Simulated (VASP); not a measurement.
OSZICAR of a VASP run on MoSi$_{2}$ (MoSi2 type):

OSZICAR:
```
       N       E                     dE             d eps       ncg     rms          rms(c)
DAV:   1     0.121103327269E+03    0.12110E+03   -0.11523E+04  7328   0.138E+03
DAV:   2    -0.225781271487E+02   -0.14368E+03   -0.14179E+03  9077   0.340E+02
DAV:   3    -0.252391736510E+02   -0.26610E+01   -0.26448E+01  9553   0.430E+01
DAV:   4    -0.252498154006E+02   -0.10642E-01   -0.10641E-01  8503   0.322E+00
DAV:   5    -0.252498963400E+02   -0.80939E-04   -0.80938E-04  9609   0.259E-01    0.320E+01
DAV:   6    -0.245242512001E+02    0.72565E+00   -0.49577E+00  8678   0.171E+01    0.904E+00
DAV:   7    -0.244305808380E+02    0.93670E-01   -0.53118E-01  8272   0.498E+00    0.631E+00
DAV:   8    -0.244000815070E+02    0.30499E-01   -0.76077E-02  8741   0.240E+00    0.467E-01
DAV:   9    -0.243993718049E+02    0.70970E-03   -0.16800E-03  8944   0.353E-01    0.206E-01
DAV:  10    -0.243992972450E+02    0.74560E-04   -0.39415E-04  8727   0.192E-01    0.618E-02
DAV:  11    -0.243992898216E+02    0.74233E-05   -0.72995E-05  8895   0.714E-02    0.132E-02
DAV:  12    -0.243992897013E+02    0.12030E-06   -0.57699E-06  8142   0.178E-02
   1 F= -.14751548E+02 E0= -.14751559E+02  d E =-.147515E+02
```

Question: Which electronic solver shows in the log?

Answer: It is blocked Davidson (ALGO = Normal, or the opening steps of other solvers). The INCAR had ALGO = Normal.

Question: Can the final energy be trusted as converged?

Answer: The calculation finished and met its thresholds. It stopped with EDIFF = 1E-6, NELM = 100, NSW = 40 and EDIFFG = -0.02 after 1 ionic step (PBEsol GGA, plane waves, VASP's PBE PAW potentials (set 64)).

The compound is MoSi2 in the MoSi2 type structure. This run relaxes it under an external pressure of 45 GPa, so F and E0 in the last line are enthalpies: they include the PV term, which the electronic energies in the DAV lines leave out.
